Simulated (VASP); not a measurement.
A convergence study with VASP on PrS (space group I4mm): one setting is varied, all else stays as given below, so the limit is that of these other settings. The cell's lengths are 1 % over those of the tabulated start and one atom is moved, so it is off equilibrium.

```
PrS
1.0
    0.00000     2.93263     2.93263
    2.93263     0.00000     2.93263
    2.93263     2.93263     0.00000
Pr S
1 1
Direct
  0.00000   0.00000   0.00000
  0.48967   0.51033   0.51033
```

The numbers are results of PBEsol GGA, VASP's PBE PAW potentials (set 64) (plane waves; VASP), not measurements. The tightest run used: 1000 eV cut-off, 12×12×12 Γ-centred mesh, first-order Methfessel-Paxton smearing of 0.10 eV, potentials Pr_3 S.

The 4f electrons are frozen in the core of the lanthanide potential, so 4f levels, which can set the real gap, and their magnetism are missing.

**Question.** The settings run are ENCUT = 150; ENCUT = 250; ENCUT = 350; ENCUT = 450; ENCUT = 550; ENCUT = 600; ENCUT = 650; ENCUT = 700; ENCUT = 750; ENCUT = 800; ENCUT = 850; ENCUT = 1000. From which on does the stress (every component) stay within 0.1 GPa of the tightest run?

**Answer.** From ENCUT = 350 on: it is off by 0.04 there and by no more than 0.1 in any finer run, while ENCUT = 250 is off by 0.78.
```
setting       E (eV/atom)  pressure (GPa)  plane waves  difference judged (GPa)
------------  -----------  --------------  -----------  -----------------------
ENCUT = 150       -6.8250          -15.79          222                    10.28
ENCUT = 250       -6.8568           -6.30          464                     0.78
ENCUT = 350       -6.8605           -5.56          760                     0.04
ENCUT = 450       -6.8608           -5.55         1113                     0.03
ENCUT = 550       -6.8610           -5.54         1492                     0.02
ENCUT = 600       -6.8611           -5.52         1701                     0.00
ENCUT = 650       -6.8611           -5.52         1924                     0.00
ENCUT = 700       -6.8611           -5.52         2148                     0.00
ENCUT = 750       -6.8611           -5.52         2397                     0.00
ENCUT = 800       -6.8611           -5.52         2643                     0.00
ENCUT = 850       -6.8612           -5.52         2874                     0.00
ENCUT = 1000      -6.8612           -5.52         3695                     0.00
```

Left out are rungs that failed or repeat a setting and relaxations that didn't move; long series are thinned to 24 rows.

The structure comes from a computed database's PrS entry (space group no. 225); how it stands against other phases isn't given here. The cell was not relaxed at this level, it is distorted from the ideal structure. The electron count is odd and the run is not spin-polarised, which forces a metal.
